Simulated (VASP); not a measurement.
# What spin-orbit coupling changes in Pb (Lead), part 2 of 3

What does spin-orbit coupling change in Pb (Lead), and what does it cost? All runs use LDA. Left out of this account: 1 further run (self-consistent run: a reference on another mesh). The start is a cell from a database of measured crystal structures.

VASP 6.6.1, plane waves and PAW; the level of theory is named at each step.

So far. Step 2 (Bands along the symmetry lines (LDA)): There is no gap at this level. Step 3 (Bands along the symmetry lines (LDA + SOC)): There is no gap at this level. Without the coupling there was no gap either. The run took 3.3 times the core time, with 26 spinor bands against 18.

## 4. Total and projected DOS (LDA)

This step: LDA; plane waves and PAW (Pb_d) (VASP 6.6.1).

Here the states are counted by energy and projected on the atoms.

INCAR reads:

```
SYSTEM = Pb
PREC = Accurate
ENCUT = 400
EDIFF = 1E-06
NELM = 100
ISMEAR = -5
SIGMA = 0.05
LREAL = .FALSE.
ALGO = Normal
GGA = CA
NBANDS = 18
LORBIT = 11
LWAVE = .FALSE.
LCHARG = .FALSE.
KPAR = 2
NEDOS = 2001
```

POSCAR reads:

```
Pb
1.0
    0.0000000000      2.4750200000      2.4750200000
    2.4750200000      0.0000000000      2.4750200000
    2.4750200000      2.4750200000      0.0000000000
Pb
1
Direct
    0.0000000000      0.0000000000      0.0000000000
```

KPOINTS reads:

```
Automatic mesh
0
Gamma
12 12 12
0 0 0
```

The projector-augmented-wave data sets are Pb_d (LDA family, release 64).

Run with:

```bash
$ mpirun -np 2 vasp_std
```

Output:

```text
[... set-up lines as in an earlier step ...]
 entering main loop
       N       E                     dE             d eps       ncg     rms          rms(c)
DAV:   1     0.107712669255E+03    0.10771E+03   -0.56612E+03  2704   0.758E+02
DAV:   2     0.179863339175E+01   -0.10591E+03   -0.99774E+02  2752   0.235E+02
DAV:   3    -0.413794977187E+01   -0.59366E+01   -0.59065E+01  3254   0.587E+01
DAV:   4    -0.425828942192E+01   -0.12034E+00   -0.12024E+00  3216   0.821E+00
DAV:   5    -0.426234168110E+01   -0.40523E-02   -0.40508E-02  3460   0.151E+00    0.544E-01
DAV:   6    -0.425052926678E+01    0.11812E-01   -0.11101E-02  3328   0.154E+00    0.260E-01
DAV:   7    -0.424737174968E+01    0.31575E-02   -0.44216E-03  3486   0.872E-01    0.829E-02
DAV:   8    -0.424712226412E+01    0.24949E-03   -0.33599E-04  3740   0.227E-01    0.839E-03
DAV:   9    -0.424712058168E+01    0.16824E-05   -0.61568E-06  3582   0.315E-02    0.375E-03
DAV:  10    -0.424712172804E+01   -0.11464E-05   -0.38026E-07  1940   0.846E-03    0.103E-04
DAV:  11    -0.424712171892E+01    0.91145E-08   -0.61216E-08  1712   0.215E-03
   1 F= -.42471217E+01 E0= -.42471217E+01  d E =0.000000E+00
 -----------------------------------------------------------------------------
|                                                                             |
|           W    W    AA    RRRRR   N    N  II  N    N   GGGG   !!!           |
|           W    W   A  A   R    R  NN   N  II  NN   N  G    G  !!!           |
|           W    W  A    A  R    R  N N  N  II  N N  N  G       !!!           |
|           W WW W  AAAAAA  RRRRR   N  N N  II  N  N N  G  GGG   !            |
|           WW  WW  A    A  R   R   N   NN  II  N   NN  G    G                |
|           W    W  A    A  R    R  N    N  II  N    N   GGGG   !!!           |
|                                                                             |
|     Tetrahedron method does not include variations of the Fermi             |
|     occupations, so forces and stress will be inaccurate. We suggest        |
|     using a different smearing scheme ISMEAR = 1 or 2 for metals in         |
|     relaxations.                                                            |
|                                                                             |
 -----------------------------------------------------------------------------
```

The job ended after 13 s (2 MPI ranks of AMD EPYC 7R43, shared host; peak memory 0.21 GiB; 24 s of CPU time).

OUTCAR, selected parts (step 4):

```text
The static configuration has the point symmetry O_h .

 Found     72 irreducible k-points:

   NELECT =      14.0000    total number of electrons

 E-fermi :   7.0663

 k-point     1 :       0.0000    0.0000    0.0000
  band No.  band energies     occupation
    ...
      2      -9.9967      2.00000
      3      -9.9967      2.00000
      4      -9.8541      2.00000
      5      -9.8541      2.00000
      6      -4.7566      2.00000
      7      14.3564      0.00000
      8      14.3564      0.00000
      9      14.3564      0.00000
     10      16.8361      0.00000
     11      18.4758      0.00000
    ...

 k-point     2 :       0.0833    0.0000    0.0000
  band No.  band energies     occupation
    ...
      2      -9.9867      2.00000
      3      -9.9867      2.00000
      4      -9.8546      2.00000
      5      -9.8546      2.00000
      6      -4.6231      2.00000
      7      12.8578      0.00000
      8      14.1929      0.00000
      9      14.1929      0.00000
     10      16.5560      0.00000
     11      19.1027      0.00000
    ...

  Total       -0.3513078     -0.3513078     -0.3513078     -0.0000000     -0.0000000      0.0000000
  in kB      -18.5623175    -18.5623175    -18.5623175     -0.0000000     -0.0000000      0.0000000
  external PRESSURE =     -18.5623175 kB  Pullay stress =       0.0000000 kB

 POSITION                                       TOTAL-FORCE (eV/Angst)
 -----------------------------------------------------------------------------------
      0.00000      0.00000      0.00000         0.000000      0.000000      0.000000
 -----------------------------------------------------------------------------------
    total drift:                               -0.000000     -0.000000      0.000000

  FREE ENERGIE OF THE ION-ELECTRON SYSTEM (eV)
  ---------------------------------------------------
  free  energy   TOTEN  =        -4.2471217189 eV

  energy  without entropy=       -4.2471217189  energy(sigma->0) =       -4.24712172

 total charge
# of ion       s       p       d       tot
------------------------------------------
    1        1.405   0.752   9.805  11.962

[... 8 parts as in an earlier step ...]

[... 5 further parts left out ...]
```

With tetrahedra the forces and stress of a metal are not exact derivatives of the energy.

This step gave:

| Property | Result |
| --- | --- |
| SCF cycles | 11 |
| bands | 18 |
| free energy (TOTEN) | -4.247 eV |
| Fermi energy | 7.066 eV |
| pressure | -1.856 GPa |
| DOS at the Fermi level | 0.5489 states/eV/cell |

The density of states has structure finer than the step of the table below, so its rows give means over 1 eV, whole bins alone (the curve runs from -12.0 to 7.93 eV). Peaks (eV: height): total -6.9: 0.879, -2.4: 1.05, 2.1: 0.855; Pb p -2.4: 0.372, 2.1: 0.361; Pb s -6.9: 0.664; Pb d 2.4: 0.0251.

States under -12.0 eV and over 7.9 eV are left out. Table of density of states by energy, zero at the Fermi level; means over each step; values in states/eV/cell:

| energy (eV) | total | Pb p | Pb s | Pb d |
| --- | --- | --- | --- | --- |
| -11 | 0.169 | 0.00286 | 0.0925 | 3.2e-4 |
| -10 | 0.273 | 0.00781 | 0.153 | 0.00150 |
| -9 | 0.399 | 0.0124 | 0.237 | 0.00379 |
| -8 | 0.648 | 0.0139 | 0.428 | 0.00740 |
| -7 | 0.485 | 0.00552 | 0.355 | 0.00376 |
| -6 | 0 | 0 | 0 | 0 |
| -5 | 0 | 0 | 0 | 0 |
| -4 | 0.0901 | 0.0309 | 0.00212 | 5.8e-4 |
| -3 | 0.462 | 0.162 | 0.0180 | 0.00523 |
| -2 | 0.728 | 0.255 | 0.0507 | 0.00959 |
| -1 | 0.456 | 0.164 | 0.0377 | 0.00881 |
| 0 | 0.515 | 0.193 | 0.0311 | 0.0139 |
| 1 | 0.592 | 0.230 | 0.0258 | 0.0194 |
| 2 | 0.774 | 0.322 | 0.0217 | 0.0242 |
| 3 | 0.723 | 0.320 | 0.0158 | 0.0236 |
| 4 | 0.644 | 0.309 | 0.0116 | 0.0202 |
| 5 | 0.559 | 0.299 | 0.00692 | 0.0141 |
| 6 | 0.401 | 0.182 | 0.0103 | 0.0205 |
| 7 | 0.499 | 0.0996 | 0.0149 | 0.0571 |

Of the states within 0.3 eV of the Fermi level, the largest shares in the PAW spheres are Pb p 37 % and Pb s 6 %. The rest lies in smaller channels or between the spheres.

## 5. Density of states (LDA + SOC)

This step: LDA, spin-orbit coupling; plane waves and PAW (Pb_d) (VASP 6.6.1).

Here the states are counted by energy and projected on the atoms.

INCAR, as its differences from that of step 4:

```diff
@@ -10,3 +10,8 @@
 GGA = CA
-NBANDS = 18
+LNONCOLLINEAR = .TRUE.
+MAGMOM = 0 0 0
+NBANDS = 26
+GGA_COMPAT = .FALSE.
+LASPH = .TRUE.
+LSORBIT = .TRUE.
 LORBIT = 11
```

POSCAR is that of step 4.

KPOINTS is that of step 4.

Run with:

```bash
$ mpirun -np 2 vasp_ncl
```

Output:

```text
[... set-up lines as in an earlier step ...]
 entering main loop
       N       E                     dE             d eps       ncg     rms          rms(c)
DAV:   1     0.140815630959E+03    0.14082E+03   -0.56630E+03  3794   0.108E+03
DAV:   2     0.604246122160E+01   -0.13477E+03   -0.12932E+03  3810   0.323E+02
DAV:   3    -0.445137910798E+01   -0.10494E+02   -0.10395E+02  4602   0.114E+02
DAV:   4    -0.479250069427E+01   -0.34112E+00   -0.34094E+00  4740   0.219E+01
DAV:   5    -0.481052802567E+01   -0.18027E-01   -0.18034E-01  5774   0.448E+00    0.538E-01
DAV:   6    -0.480254555657E+01    0.79825E-02   -0.10171E-02  5288   0.178E+00    0.249E-01
DAV:   7    -0.480004685586E+01    0.24987E-02   -0.32071E-03  5466   0.897E-01    0.192E-01
DAV:   8    -0.479988077458E+01    0.16608E-03   -0.13199E-04  4652   0.130E-01    0.320E-02
DAV:   9    -0.479977630899E+01    0.10447E-03   -0.51538E-05  4866   0.134E-01    0.322E-03
DAV:  10    -0.479977620791E+01    0.10108E-06   -0.86712E-07  3822   0.138E-02
   1 F= -.47997762E+01 E0= -.47997762E+01  d E =0.000000E+00  mag=    -0.0000     0.0000     0.0000
 [... a notice as in an earlier step ...]
```

It took 39 s on 2 MPI ranks; peak memory 0.33 GiB.

From OUTCAR (step 5):

```text
   NELECT =      14.0000    total number of electrons

 E-fermi :   6.9622

 k-point     1 :       0.0000    0.0000    0.0000
  band No.  band energies     occupation
    ...
      8      -8.8151      1.00000
      9      -8.8151      1.00000
     10      -8.8151      1.00000
     11      -4.7267      1.00000
     12      -4.7267      1.00000
     13      12.2176      0.00000
     14      12.2176      0.00000
     15      15.2843      0.00000
     16      15.2843      0.00000
     17      15.2843      0.00000
    ...

  Total       -0.3469411     -0.3469411     -0.3469411     -0.0000000      0.0000000      0.0000000
  in kB      -18.3315951    -18.3315951    -18.3315951     -0.0000000      0.0000000      0.0000000
  external PRESSURE =     -18.3315951 kB  Pullay stress =       0.0000000 kB

 POSITION                                       TOTAL-FORCE (eV/Angst)
 -----------------------------------------------------------------------------------
      0.00000      0.00000      0.00000         0.000000     -0.000000     -0.000000
 -----------------------------------------------------------------------------------
    total drift:                                0.000000     -0.000000     -0.000000

  FREE ENERGIE OF THE ION-ELECTRON SYSTEM (eV)
  ---------------------------------------------------
  free  energy   TOTEN  =        -4.7997762079 eV

  energy  without entropy=       -4.7997762079  energy(sigma->0) =       -4.79977621

 Spin-Orbit-Coupling matrix elements
 Ion:    1  E_soc:     -1.1724924

 magnetization (x)
# of ion       s       p       d       tot
------------------------------------------
    1       -0.000  -0.000   0.000  -0.000

 magnetization (y)
# of ion       s       p       d       tot
------------------------------------------
    1        0.000   0.000   0.000   0.000

[... 9 parts as in an earlier step ...]

[... 9 further parts left out ...]
```

Numbers from this step:

* SCF cycles: 10
* bands: 26
* free energy (TOTEN): -4.800 eV
* Fermi energy: 6.962 eV
* pressure: -1.833 GPa
* DOS at the Fermi level: 0.5806 states/eV/cell

On-site spin-orbit energy by atom:

| atom | on-site spin-orbit energy (eV) |
| --- | --- |
| Pb1 | -1.17 |

The density of states has structure finer than the step of the table below, so its rows give means over 0.5 eV, whole bins alone (the curve runs from -12.0 to 5.51 eV). Peaks (eV: height): total -6.73: 0.816, -2.48: 1.20, 2.52: 0.850; Pb p -2.48: 0.439, 2.52: 0.366; Pb s -6.73: 0.617; Pb d -8.06: 0.0105, -2.48: 0.0178, 2.52: 0.0256.

States under -12.0 eV and over 5.5 eV are left out. Table of density of states by energy, zero at the Fermi level; means over each step; values in states/eV/cell:

| energy (eV) | total | Pb p | Pb s | Pb d |
| --- | --- | --- | --- | --- |
| -11.5 | 0.0649 | 4.3e-4 | 0.0355 | 0 |
| -11.0 | 0.155 | 0.00221 | 0.0848 | 2.0e-4 |
| -10.5 | 0.211 | 0.00468 | 0.116 | 7.4e-4 |
| -10.0 | 0.260 | 0.00738 | 0.144 | 0.00145 |
| -9.5 | 0.312 | 0.0101 | 0.176 | 0.00235 |
| -9.0 | 0.373 | 0.0124 | 0.217 | 0.00362 |
| -8.5 | 0.470 | 0.0143 | 0.286 | 0.00550 |
| -8.0 | 0.661 | 0.0154 | 0.427 | 0.00890 |
| -7.5 | 0.657 | 0.0132 | 0.447 | 0.00701 |
| -7.0 | 0.681 | 0.00840 | 0.495 | 0.00565 |
| -6.5 | 0.157 | 9.1e-4 | 0.119 | 0.00113 |
| -6.0 | 0 | 0 | 0 | 0 |
| -5.5 | 0 | 0 | 0 | 0 |
| -5.0 | 0 | 0 | 0 | 0 |
| -4.5 | 7.3e-5 | 2.4e-5 | 0 | 0 |
| -4.0 | 0.0858 | 0.0298 | 0.00177 | 4.0e-4 |
| -3.5 | 0.238 | 0.0828 | 0.00712 | 0.00217 |
| -3.0 | 0.501 | 0.179 | 0.0196 | 0.00567 |
| -2.5 | 1.02 | 0.370 | 0.0472 | 0.0145 |
| -2.0 | 0.602 | 0.215 | 0.0517 | 0.00757 |
| -1.5 | 0.327 | 0.116 | 0.0405 | 0.00320 |
| -1.0 | 0.397 | 0.143 | 0.0356 | 0.00699 |
| -0.5 | 0.558 | 0.207 | 0.0338 | 0.0134 |
| 0.0 | 0.560 | 0.213 | 0.0310 | 0.0147 |
| 0.5 | 0.539 | 0.211 | 0.0285 | 0.0148 |
| 1.0 | 0.595 | 0.236 | 0.0246 | 0.0181 |
| 1.5 | 0.624 | 0.252 | 0.0232 | 0.0202 |
| 2.0 | 0.697 | 0.288 | 0.0209 | 0.0228 |
| 2.5 | 0.822 | 0.353 | 0.0179 | 0.0251 |
| 3.0 | 0.757 | 0.336 | 0.0157 | 0.0238 |
| 3.5 | 0.704 | 0.323 | 0.0137 | 0.0225 |
| 4.0 | 0.663 | 0.318 | 0.0114 | 0.0203 |
| 4.5 | 0.568 | 0.280 | 0.00931 | 0.0174 |
| 5.0 | 0.464 | 0.234 | 0.00810 | 0.0143 |

The DOS at the Fermi level goes from 0.549 to 0.581 states/eV/cell, a number that is sensitive to the mesh. The run took 3.0 times the core time, with 26 spinor bands against 18. Of the states within 0.3 eV of the Fermi level, the largest shares in the PAW spheres are Pb p 38 % and Pb s 6 %. The rest lies in smaller channels or between the spheres.

## 6. Relaxing cell and atoms (LDA)

This step: LDA; plane waves and PAW (Pb_d) (VASP 6.6.1).

Last, the cell itself: ISIF = 3 frees volume, shape and positions, first without the coupling.

INCAR reads:

```
SYSTEM = Pb
PREC = Accurate
ENCUT = 400
EDIFF = 1E-06
NELM = 100
ISMEAR = -1
SIGMA = 0.05
LREAL = .FALSE.
ALGO = Normal
GGA = CA
NBANDS = 13
LORBIT = 11
LWAVE = .FALSE.
LCHARG = .FALSE.
KPAR = 2
IBRION = 2
NSW = 60
ISIF = 3
EDIFFG = -0.01
```

POSCAR is that of step 5.

KPOINTS is that of step 5.

Run with:

```bash
$ mpirun -np 2 vasp_std
```

Output:

```text
[... set-up lines as in an earlier step ...]
 entering main loop
       N       E                     dE             d eps       ncg     rms          rms(c)
DAV:   1     0.985654386960E+02    0.98565E+02   -0.61475E+03  1922   0.105E+03
DAV:   2     0.412711743933E+00   -0.98153E+02   -0.95118E+02  1962   0.282E+02
DAV:   3    -0.414692806054E+01   -0.45596E+01   -0.45437E+01  2307   0.686E+01
DAV:   4    -0.424659558976E+01   -0.99668E-01   -0.99644E-01  2298   0.109E+01
DAV:   5    -0.425100201728E+01   -0.44064E-02   -0.44062E-02  2554   0.205E+00    0.541E-01
DAV:   6    -0.423957602024E+01    0.11426E-01   -0.14502E-02  2425   0.210E+00    0.259E-01
DAV:   7    -0.423654410934E+01    0.30319E-02   -0.58349E-03  2417   0.123E+00    0.813E-02
DAV:   8    -0.423631058135E+01    0.23353E-03   -0.34710E-04  2638   0.322E-01    0.930E-03
DAV:   9    -0.423630920169E+01    0.13797E-05   -0.10060E-05  2483   0.557E-02    0.366E-03
DAV:  10    -0.423630934990E+01   -0.14821E-06   -0.42563E-07  1536   0.936E-03
   1 F= -.42363093E+01 E0= -.42317486E+01  d E =-.423631E+01
 curvature:   0.00 expect dE= 0.000E+00 dE for cont linesearch  0.000E+00
 trial: gam= 0.00000 g(F)=  0.202E-62 g(S)=  0.153E-01 ort = 0.000E+00 (trialstep = 0.100E+01)
 search vector abs. value=  0.153E-01
 bond charge predicted
       N       E                     dE             d eps       ncg     rms          rms(c)
DAV:   1    -0.463667111036E+01   -0.40036E+00   -0.99279E+00  2402   0.605E+01    0.329E+00
DAV:   2    -0.428690473128E+01    0.34977E+00   -0.60732E-01  2277   0.168E+01    0.112E+00
DAV:   3    -0.424136781438E+01    0.45537E-01   -0.15707E-01  2553   0.788E+00    0.892E-02
DAV:   4    -0.424146951145E+01   -0.10170E-03   -0.27845E-03  2167   0.493E-01    0.510E-02
DAV:   5    -0.424167486044E+01   -0.20535E-03   -0.90556E-04  2315   0.195E-01    0.195E-02
DAV:   6    -0.424165680410E+01    0.18056E-04   -0.37337E-05  2192   0.652E-02    0.268E-03
DAV:   7    -0.424165692234E+01   -0.11824E-06   -0.19153E-06  2350   0.966E-03
   2 F= -.42416569E+01 E0= -.42369337E+01  d E =-.534757E-02
 trial-energy change:   -0.005348  1 .order   -0.005145   -0.015315    0.005025
 step:   0.7637(harm=  0.7529)  dis= 0.00000  next Energy=    -4.242248 (dE=-0.594E-02)
 bond charge predicted
       N       E                     dE             d eps       ncg     rms          rms(c)
DAV:   1    -0.426396369107E+01   -0.22307E-01   -0.58671E-01  2392   0.157E+01    0.767E-01
DAV:   2    -0.424488543069E+01    0.19078E-01   -0.34592E-02  2292   0.379E+00    0.267E-01
DAV:   3    -0.424222059313E+01    0.26648E-02   -0.95757E-03  2626   0.189E+00    0.224E-02
DAV:   4    -0.424222171342E+01   -0.11203E-05   -0.17281E-04  2237   0.132E-01    0.122E-02
DAV:   5    -0.424223053494E+01   -0.88215E-05   -0.61460E-05  2212   0.646E-02    0.638E-03
DAV:   6    -0.424222789000E+01    0.26449E-05   -0.54552E-06  2330   0.355E-02    0.879E-04
DAV:   7    -0.424222784360E+01    0.46397E-07   -0.22158E-07  1346   0.524E-03
   3 F= -.42422278E+01 E0= -.42374950E+01  d E =-.591849E-02
 curvature:  -0.38 expect dE=-0.414E-06 dE for cont linesearch -0.414E-06
 trial: gam=-0.00841 g(F)=  0.760E-67 g(S)=  0.110E-05 ort = 0.130E-03 (trialstep = 0.953E+00)
 search vector abs. value=  0.179E-09
 reached required accuracy - stopping structural energy minimisation
```

Run time: 20 s. Hardware: 2 MPI ranks; peak memory 0.21 GiB.

From OUTCAR (step 6):

```text
   k-points           NKPTS =     72   k-points in BZ     NKDIM =     72   number of bands    NBANDS=     13

   NELECT =      14.0000    total number of electrons

 E-fermi :   7.4621

 k-point     1 :       0.0000    0.0000    0.0000
  band No.  band energies     occupation
    ...
      2      -9.6105      2.00000
      3      -9.6105      2.00000
      4      -9.4513      2.00000
      5      -9.4513      2.00000
      6      -4.5925      2.00000
      7      15.0612      0.00000
      8      15.0612      0.00000
      9      15.0612      0.00000
     10      17.2697      0.00000
     11      19.3562      0.00000
    ...

  Total       -0.0027602     -0.0027602     -0.0027602     -0.0000000      0.0000000     -0.0000000
  in kB       -0.1512145     -0.1512145     -0.1512145     -0.0000000      0.0000000     -0.0000000
  external PRESSURE =      -0.1512145 kB  Pullay stress =       0.0000000 kB

 POSITION                                       TOTAL-FORCE (eV/Angst)
 -----------------------------------------------------------------------------------
      0.00000      0.00000     -0.00000         0.000000      0.000000     -0.000000
 -----------------------------------------------------------------------------------
    total drift:                               -0.000000     -0.000000     -0.000000

  FREE ENERGIE OF THE ION-ELECTRON SYSTEM (eV)
  ---------------------------------------------------
  free  energy   TOTEN  =        -4.2422278436 eV

  energy  without entropy=       -4.2327622102  energy(sigma->0) =       -4.23749503

 reached required accuracy - stopping structural energy minimisation

[... 6 parts as in an earlier step ...]

[... 10 further parts left out ...]
```

CONTCAR:

```
Pb
   1.00000000000000
    -0.0000000000000000    2.4453558625045031    2.4453558625045031
     2.4453558625045031    0.0000000000000000    2.4453558625045031
     2.4453558625045031    2.4453558625045031   -0.0000000000000000
  Pb
     1
Direct
     0.0000000000000000    0.0000000000000000    0.0000000000000000
```

The run keeps the 48 symmetry operations of its start, so it cannot find a distortion of lower symmetry.

The steps of the relaxation:

| step | energy less that of the first step (eV) | largest force (eV/Å) | pressure (GPa) | volume (Å³) |
| --- | --- | --- | --- | --- |
| 1 | 0.0000 | 0.0000 | -1.72 | 30.32 |
| 2 | -0.0053 | 0.0000 | 0.59 | 28.92 |
| 3 | -0.0059 | 0.0000 | -0.02 | 29.25 |

| conventional cell, symmetrised | before | after | change |
| --- | --- | --- | --- |
| a (Å) | 4.950 | 4.891 | -1.2 % |
| b (Å) | 4.950 | 4.891 | -1.2 % |
| c (Å) | 4.950 | 4.891 | -1.2 % |
| volume (Å³/atom) | 30.32 | 29.25 | -3.6 % |

Final coordinates:

```xyz
1
Lattice="0.0000 2.4454 2.4454 2.4454 0.0000 2.4454 2.4454 2.4454 0.0000" Properties=species:S:1:pos:R:3 pbc="T T T"
Pb    0.0000    0.0000    0.0000
```

This step gave:

```
bands                           : 13
free energy (TOTEN)             : -4.242 eV
energy at zero smearing         : -4.237 eV
Fermi energy                    : 7.462 eV
pressure                        : -0.01512 GPa
SCF cycles over all ionic steps : 24
```

It ends with forces that vanish by symmetry and a pressure of -0.02 GPa.

[end of part 2 of 3]

[Lines on the potential files, build, host, timing and source positions are cut from VASP's logs without a mark.]

[Logs are printed without paths, hosts, clocks, repeated set-up lines and the standing remarks that a program may print on its own settings, such as how far it seeks lower states.]

[Hosts, paths, dates, database ids (printed as entryN), source tags and the programs' standing remarks are cut or masked in the printed files.]

[A measured line is paired with the nearest computed mode of its activity, which favours agreement.]

[In band tables of VASP the shares of atoms and orbitals are scaled to a sum of 1 inside the atoms' spheres.]
